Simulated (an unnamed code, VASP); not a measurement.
# PtAu (Au-Pt stack, (100) layers): VASP beside the unnamed code

One calculation is typed for both programs; each brings its own data sets. How far apart do they land? The cell is taken from a series of runs on this material, whose earlier steps may have relaxed, scaled, displaced or heated it; both programs get it as it stands.

Program: the unnamed code. Level of theory: plane waves, with VASP 6.6.1 beside it; PBEsol. Results are calculated unless marked as measured.

### Step 1. Starting point

The cell holds 2 atoms: 1 Au and 1 Pt. Its edges and angles: a = 2.641 Å, b = 2.641 Å, c = 27.720 Å, α = 90.0°, β = 90.0°, γ = 90.0°. It derives from PtAu. Vacuum lies along c.

Coordinates:

```xyz
2
Lattice="2.6411 0.0000 0.0000 0.0000 2.6411 0.0000 0.0000 0.0000 27.7200" Properties=species:S:1:pos:R:3
Au    0.0000    0.0000    5.3944
Pt    1.3205    1.3205    7.5656
```

### Step 2. VASP: zone-centre phonons, PBEsol

Second derivatives magnify differences that forces hide, and they need a tight electronic threshold.

Lines of VASP's logs that name or quote its potential files are left out.

File INCAR:

```
SYSTEM = PtAu
PREC = Accurate
ENCUT = 500
EDIFF = 1E-08
NELM = 120
ISMEAR = -1
SIGMA = 0.1
LREAL = .FALSE.
ALGO = Normal
GGA = PS
NBANDS = 16
LASPH = .TRUE.
LORBIT = 11
LWAVE = .FALSE.
LCHARG = .FALSE.
ISIF = 2
IBRION = 8
GGA_COMPAT = .FALSE.
NELMDL = -8
KPAR = 2
```

File POSCAR:

```
PtAu
1.0
    2.6410654960      0.0000000000      0.0000000000
    0.0000000000      2.6410654960      0.0000000000
    0.0000000000      0.0000000000     27.7199997952
Au Pt
1 1
Direct
    0.0000000000      0.0000000000      0.1946018262
    0.5000000000      0.5000000000      0.2729306448
```

File KPOINTS:

```
Automatic mesh
0
Gamma
20 20 1
0 0 0
```

Potentials, in the order of the species: Au and Pt (PBE family, release 64).

Run with:

```console
> mpirun -np 2 vasp_std
```

Numbers of over 12 decimals in the logs are rounded to 6 here.

What it wrote:

```text
[banner, memory and clock lines left out]
running    2 mpi-ranks, on    1 nodes
 distrk:  each k-point on    1 cores,    2 groups
 distr:  one band on    1 cores,    1 groups

 POSCAR found type information on POSCAR AuPt
 POSCAR found :  2 types and       2 ions
|                                                                             |
|               ----> ADVICE to this user running VASP <----                  |
|                                                                             |
|     You enforced a specific xc type in the INCAR file but a different       |
|     [... a line on the potential file left out ...]
|     I HOPE YOU KNOW WHAT YOU ARE DOING!                                     |
|                                                                             |

 LDA part: xc-table for (Slater+PW92), standard interpolation
 POSCAR, INCAR and KPOINTS ok, starting setup
 FFT: planning ... GRIDC
 FFT: planning ... GRID_SOFT
 FFT: planning ... GRID
 WAVECAR not read
 entering main loop
       N       E                     dE             d eps       ncg     rms          rms(c)
DAV:   1     0.139341156446E+03    0.13934E+03   -0.72998E+03  2112   0.932E+02
DAV:   2    -0.435650899421E+01   -0.14370E+03   -0.13433E+03  3072   0.184E+02
DAV:   3    -0.999829031088E+01   -0.56418E+01   -0.55643E+01  2488   0.456E+01
DAV:   4    -0.100560646774E+02   -0.57774E-01   -0.57742E-01  3112   0.481E+00
DAV:   5    -0.100567561967E+02   -0.69152E-03   -0.69151E-03  2832   0.422E-01
DAV:   6    -0.100567791385E+02   -0.22942E-04   -0.22942E-04  3216   0.621E-02
DAV:   7    -0.100567798183E+02   -0.67971E-06   -0.67948E-06  2944   0.604E-03
DAV:   8    -0.100567798691E+02   -0.50886E-07   -0.50926E-07  2776   0.115E-03    0.131E+01
DAV:   9    -0.950030143842E+01    0.55648E+00   -0.36105E+00  2712   0.201E+01    0.942E+00
DAV:  10    -0.980303556746E+01   -0.30273E+00   -0.44546E+00  2528   0.216E+01    0.637E+00
DAV:  11    -0.936284088468E+01    0.44019E+00   -0.38341E+00  2592   0.228E+01    0.232E+00
DAV:  12    -0.931265756144E+01    0.50183E-01   -0.17878E-01  2576   0.449E+00    0.682E-01
DAV:  13    -0.930482544743E+01    0.78321E-02   -0.32109E-02  2704   0.193E+00    0.169E-01
DAV:  14    -0.930487636325E+01   -0.50916E-04   -0.19384E-03  3024   0.393E-01    0.859E-02
[...]
DAV:  22    -0.930485251701E+01   -0.10448E-05   -0.22933E-08  2296   0.940E-04    0.235E-04
DAV:  23    -0.930485348788E+01   -0.97087E-06   -0.49336E-08  2112   0.828E-04    0.884E-05
DAV:  24    -0.930485382635E+01   -0.33847E-06   -0.81102E-09  2216   0.348E-04    0.634E-05
DAV:  25    -0.930485401169E+01   -0.18534E-06   -0.46685E-09  1984   0.265E-04    0.428E-05
DAV:  26    -0.930485411384E+01   -0.10216E-06   -0.13912E-09  1960   0.135E-04    0.250E-05
DAV:  27    -0.930485417006E+01   -0.56220E-07   -0.69949E-10  1992   0.717E-05    0.959E-06
DAV:  28    -0.930485420884E+01   -0.38779E-07   -0.65704E-10  1832   0.616E-05    0.104E-05
DAV:  29    -0.930485421867E+01   -0.98248E-08   -0.10147E-10  1992   0.389E-05
   1 F= -.93048542E+01 E0= -.92700613E+01  d E =-.695858E-01
 Linear response reoptimize wavefunctions to high precision
DAV:   1    -0.930485422230E+01   -0.36312E-08   -0.22048E-11  2112   0.197E-05
DAV:   2    -0.930485422229E+01    0.10914E-10    0.56523E-12  1960   0.476E-06
 Linear response DOF=           4
 Linear response progress:
  Degree of freedom:   1/  4
       N       E                     dE             d eps       ncg     rms          rms(c)
RMM:   1    -0.269765560964E+00   -0.26977E+00   -0.23745E-01  6704   0.369E+00
RMM:   2    -0.267943389262E+00    0.18222E-02   -0.32977E-03  5940   0.424E-01    0.986E-02
RMM:   3    -0.267333303579E+00    0.61009E-03   -0.29682E-04  5933   0.112E-01    0.524E-02
RMM:   4    -0.266929674023E+00    0.40363E-03   -0.40409E-04  6178   0.115E-01    0.145E-02
RMM:   5    -0.266877212533E+00    0.52461E-04   -0.18535E-05  6125   0.291E-02    0.578E-03
RMM:   6    -0.266799463877E+00    0.77749E-04   -0.13384E-06  6479   0.708E-03    0.142E-03
RMM:   7    -0.266796524922E+00    0.29390E-05   -0.95799E-08  6687   0.167E-03    0.726E-04
RMM:   8    -0.266789478088E+00    0.70468E-05   -0.30525E-08  6514   0.112E-03    0.138E-04
RMM:   9    -0.266786538899E+00    0.29392E-05   -0.16880E-09  6770   0.265E-04    0.486E-05
RMM:  10    -0.266786633638E+00   -0.94739E-07   -0.13425E-10  6786   0.956E-05    0.126E-05
RMM:  11    -0.266786676753E+00   -0.43115E-07    0.35530E-09  6869   0.287E-05    0.377E-06
RMM:  12    -0.266786672879E+00    0.38737E-08    0.14866E-09  6652   0.132E-05    0.208E-06
 first order change of Fermi-energy   0.27801E-02
 force on displaced ion       1 direction 1 :  -1.170   0.000  -0.000
 Linear response progress:
  Degree of freedom:   2/  4
       N       E                     dE             d eps       ncg     rms          rms(c)
RMM:   1    -0.357319281681E+00   -0.35732E+00   -0.24606E-01  3725   0.388E+00
RMM:   2    -0.355955927639E+00    0.13634E-02   -0.42673E-03  3260   0.485E-01    0.243E-01
RMM:   3    -0.355695221726E+00    0.26071E-03   -0.65481E-04  3509   0.159E-01    0.171E-01
RMM:   4    -0.355900872284E+00   -0.20565E-03   -0.59432E-04  3641   0.150E-01    0.877E-02
RMM:   5    -0.355962403772E+00   -0.61531E-04   -0.27194E-04  3696   0.944E-02    0.436E-02
RMM:   6    -0.355853052836E+00    0.10935E-03   -0.46387E-05  3563   0.429E-02    0.850E-03
RMM:   7    -0.355793481476E+00    0.59571E-04   -0.11348E-06  3632   0.771E-03    0.243E-03
RMM:   8    -0.355769800793E+00    0.23681E-04   -0.21793E-07  3629   0.304E-03    0.319E-04
RMM:   9    -0.355768183373E+00    0.16174E-05   -0.11418E-08  3635   0.698E-04    0.151E-04
RMM:  10    -0.355766594415E+00    0.15890E-05   -0.15622E-09  3744   0.213E-04    0.692E-05
RMM:  11    -0.355765998412E+00    0.59600E-06   -0.58607E-10  3785   0.121E-04    0.244E-05
RMM:  12    -0.355765977320E+00    0.21092E-07    0.61926E-10  3792   0.709E-05    0.158E-05
RMM:  13    -0.355766000686E+00   -0.23367E-07    0.31853E-09  3812   0.575E-05    0.944E-06
RMM:  14    -0.355766053070E+00   -0.52384E-07    0.84461E-10  3828   0.367E-05    0.478E-06
RMM:  15    -0.355766063298E+00   -0.10228E-07   -0.15808E-09  3832   0.293E-05    0.260E-06
RMM:  16    -0.355766083425E+00   -0.20127E-07    0.53533E-10  3819   0.236E-05    0.143E-06
RMM:  17    -0.355766099285E+00   -0.15860E-07   -0.22056E-09  3563   0.175E-05    0.760E-07
RMM:  18    -0.355766085256E+00    0.14029E-07    0.47650E-10  3508   0.138E-05    0.750E-07
RMM:  19    -0.355766093092E+00   -0.78362E-08   -0.15873E-09  3406   0.108E-05    0.312E-07
 first order change of Fermi-energy   0.30684E+00
 force on displaced ion       1 direction 3 :  -0.000   0.000  -5.624
 Linear response progress:
  Degree of freedom:   3/  4
       N       E                     dE             d eps       ncg     rms          rms(c)
RMM:   1    -0.231815557815E+00   -0.23182E+00   -0.22196E-01  6587   0.323E+00
RMM:   2    -0.231102233022E+00    0.71332E-03   -0.31988E-03  5893   0.396E-01    0.102E-01
RMM:   3    -0.230553172269E+00    0.54906E-03   -0.20890E-04  5900   0.977E-02    0.576E-02
RMM:   4    -0.230138890664E+00    0.41428E-03   -0.36964E-04  6217   0.105E-01    0.142E-02
RMM:   5    -0.230127739454E+00    0.11151E-04   -0.11394E-05  6227   0.242E-02    0.715E-03
RMM:   6    -0.230072683443E+00    0.55056E-04   -0.15945E-06  6643   0.776E-03    0.347E-03
RMM:   7    -0.230068536675E+00    0.41468E-05   -0.24996E-07  6668   0.310E-03    0.435E-04
RMM:   8    -0.230065147622E+00    0.33891E-05   -0.67223E-09  6721   0.575E-04    0.158E-04
RMM:   9    -0.230063295996E+00    0.18516E-05   -0.14863E-09  6767   0.177E-04    0.391E-05
RMM:  10    -0.230063206816E+00    0.89180E-07    0.16621E-10  6793   0.605E-05    0.210E-05
RMM:  11    -0.230063262513E+00   -0.55696E-07    0.96668E-10  6797   0.304E-05    0.420E-06
RMM:  12    -0.230063294666E+00   -0.32154E-07    0.14450E-09  6846   0.139E-05    0.180E-06
RMM:  13    -0.230063304744E+00   -0.10077E-07   -0.31618E-09  6474   0.123E-05    0.684E-07
RMM:  14    -0.230063303901E+00    0.84300E-09   -0.51277E-09  5317   0.106E-05    0.410E-07
 first order change of Fermi-energy  -0.36544E-02
 force on displaced ion       2 direction 1 :  -1.174   0.000   0.001
 Linear response progress:
  Degree of freedom:   4/  4
       N       E                     dE             d eps       ncg     rms          rms(c)
RMM:   1    -0.324649323329E+00   -0.32465E+00   -0.23923E-01  3657   0.341E+00
RMM:   2    -0.324229830436E+00    0.41949E-03   -0.43734E-03  3280   0.455E-01    0.263E-01
RMM:   3    -0.324198986619E+00    0.30844E-04   -0.41292E-04  3481   0.128E-01    0.167E-01
RMM:   4    -0.324803446442E+00   -0.60446E-03   -0.50557E-04  3600   0.130E-01    0.833E-02
RMM:   5    -0.324691055063E+00    0.11239E-03   -0.15337E-04  3625   0.734E-02    0.183E-02
RMM:   6    -0.324594089321E+00    0.96966E-04   -0.14002E-05  3525   0.213E-02    0.103E-02
RMM:   7    -0.324516472524E+00    0.77617E-04   -0.16259E-06  3633   0.886E-03    0.189E-03
RMM:   8    -0.324496841690E+00    0.19631E-04   -0.16469E-07  3632   0.255E-03    0.490E-04
RMM:   9    -0.324496910162E+00   -0.68472E-07   -0.19725E-08  3621   0.822E-04    0.187E-04
RMM:  10    -0.324494051133E+00    0.28590E-05   -0.22029E-09  3709   0.282E-04    0.490E-05
RMM:  11    -0.324494099274E+00   -0.48141E-07    0.59676E-10  3756   0.750E-05    0.258E-05
RMM:  12    -0.324494389052E+00   -0.28978E-06    0.45888E-09  3740   0.992E-05    0.315E-05
RMM:  13    -0.324494263223E+00    0.12583E-06    0.23795E-08  3792   0.496E-05    0.133E-05
RMM:  14    -0.324494232982E+00    0.30241E-07    0.16347E-08  3817   0.507E-05    0.708E-06
RMM:  15    -0.324494302008E+00   -0.69026E-07    0.14983E-08  3861   0.287E-05    0.343E-06
RMM:  16    -0.324494319747E+00   -0.17738E-07   -0.96188E-11  3731   0.190E-05    0.203E-06
RMM:  17    -0.324494333578E+00   -0.13832E-07    0.22358E-09  3576   0.169E-05    0.140E-06
RMM:  18    -0.324494338629E+00   -0.50508E-08    0.47661E-09  3448   0.121E-05    0.583E-07
 first order change of Fermi-energy  -0.30667E+00
 force on displaced ion       2 direction 3 :   0.000  -0.000  -5.625
 Linear response finished
```

Parts of OUTCAR (step 2):

```text
ion  position               nearest neighbor table
   1  0.000  0.000  0.195-   2 2.86   2 2.86   2 2.86   2 2.86
   2  0.500  0.500  0.273-   1 2.86   1 2.86   1 2.86   1 2.86

  LATTYP: Found a simple tetragonal cell.
 ALAT       =     2.6410654960
 C/A-ratio  =    10.4957638639

 Subroutine GETGRP returns: Found  8 space group operations
 (whereof  8 operations were pure point group operations)

The static configuration has the point symmetry C_4v.

 Found     66 irreducible k-points:

   k-points           NKPTS =     66   k-points in BZ     NKDIM =     66   number of bands    NBANDS=     16

   dimension x,y,z NGX =    20 NGY =   20 NGZ =  210
   dimension x,y,z NGXF=    40 NGYF=   40 NGZF=  420

   ENCUT  =  500.0 eV  36.75 Ry    6.06 a.u.   4.82  4.82 50.54*2*pi/ulx,y,z

   NELECT =      21.0000    total number of electrons

 k-points in reciprocal lattice and weights: Automatic mesh
   0.00000000  0.00000000  0.00000000       0.003
   0.05000000  0.00000000  0.00000000       0.010
   0.10000000  0.00000000  0.00000000       0.010
   0.15000000  0.00000000  0.00000000       0.010
   0.20000000  0.00000000  0.00000000       0.010
   0.25000000  0.00000000  0.00000000       0.010
   0.30000000  0.00000000  0.00000000       0.010
   0.35000000  0.00000000  0.00000000       0.010
   0.40000000  0.00000000  0.00000000       0.010
[...]
0.50000000  0.45000000  0.00000000       0.010
   0.50000000  0.50000000  0.00000000       0.003

 average (electrostatic) potential at core
       1 -76.0853       2 -76.2647

  Total       -0.0118231     -0.0118231     -0.0108190      0.0000000     -0.0000000      0.0000000
  in kB       -0.0979692     -0.0979692     -0.0896493      0.0000000     -0.0000000      0.0000000
  external PRESSURE =      -0.0951959 kB  Pullay stress =       0.0000000 kB

  energy-cutoff  :      500.00
  volume of cell :      193.35
      direct lattice vectors                 reciprocal lattice vectors
     2.641065496  0.000000000  0.000000000     0.378635063  0.000000000  0.000000000
     0.000000000  2.641065496  0.000000000     0.000000000  0.378635063  0.000000000
     0.000000000  0.000000000 27.719999795     0.000000000  0.000000000  0.036075036

 POSITION                                       TOTAL-FORCE (eV/Angst)
 -----------------------------------------------------------------------------------
      0.00000      0.00000      5.39436         0.000000      0.000000     -0.006557
      1.32053      1.32053      7.56564         0.000000     -0.000000      0.006557
 -----------------------------------------------------------------------------------
    total drift:                               -0.000000      0.000000     -0.000232

 Eigenvectors and eigenvalues of the dynamical matrix
 ----------------------------------------------------

   1 f  =    3.745035 THz    23.530750 2PiTHz  124.920926 cm-1    15.488214 meV
             X         Y         Z           dx          dy          dz
      0.000000  0.000000  5.394363     0.000000   -0.000000   -0.705382
      1.320533  1.320533  7.565637    -0.000000    0.000000    0.708828

   2 f  =    1.709543 THz    10.741378 2PiTHz   57.024233 cm-1     7.070101 meV
             X         Y         Z           dx          dy          dz
      0.000000  0.000000  5.394363    -0.704924    0.000000   -0.000000
      1.320533  1.320533  7.565637     0.709282   -0.000000    0.000000

   3 f  =    1.709543 THz    10.741378 2PiTHz   57.024233 cm-1     7.070101 meV
             X         Y         Z           dx          dy          dz
      0.000000  0.000000  5.394363     0.000000    0.704924    0.000000
      1.320533  1.320533  7.565637    -0.000000   -0.709282    0.000000

   4 f/i=    0.000118 THz     0.000739 2PiTHz    0.003923 cm-1     0.000486 meV
             X         Y         Z           dx          dy          dz
      0.000000  0.000000  5.394363     0.000000   -0.000000    0.708828
      1.320533  1.320533  7.565637     0.000000   -0.000000    0.705382

   5 f/i=    0.001156 THz     0.007263 2PiTHz    0.038556 cm-1     0.004780 meV
             X         Y         Z           dx          dy          dz
      0.000000  0.000000  5.394363    -0.000000    0.709282    0.000000
      1.320533  1.320533  7.565637     0.000000    0.704924    0.000000

   6 f/i=    0.001156 THz     0.007263 2PiTHz    0.038556 cm-1     0.004780 meV
             X         Y         Z           dx          dy          dz
      0.000000  0.000000  5.394363    -0.709282    0.000000    0.000000
      1.320533  1.320533  7.565637    -0.704924   -0.000000    0.000000

 ELASTIC MODULI CONTR FROM IONIC RELAXATION (kBar)
 Direction    XX          YY          ZZ          XY          YZ          ZX
 --------------------------------------------------------------------------------
 XX        -102.4733   -102.4733   -149.9060      0.0000     -0.0000     -0.0000
 YY        -102.4733   -102.4733   -149.9060      0.0000     -0.0000     -0.0000
 ZZ        -149.9060   -149.9060   -219.2944      0.0000     -0.0000      0.0000
 XY           0.0000      0.0000      0.0000      0.0000      0.0000      0.0000
 YZ          -0.0000     -0.0000     -0.0000      0.0000    -16.4147      0.0000
 ZX          -0.0000     -0.0000      0.0000      0.0000      0.0000     -2.2616
 --------------------------------------------------------------------------------
```

This run has no spin polarisation. Its electron count is odd, so without a moment it is a metal by construction.

(Continued in part 2 of 2.)

[Lines on the potential files, build, host, timing and source positions are cut from VASP's logs without a mark.]

[Logs are printed without paths, hosts, clocks, repeated set-up lines and the standing remarks that a program may print on its own settings, such as how far it seeks lower states.]

[Hosts, paths, dates, database ids (printed as entryN), source tags and the programs' standing remarks are cut or masked in the printed files.]

[VASP runs that did not converge can be left out without a line of their own.]
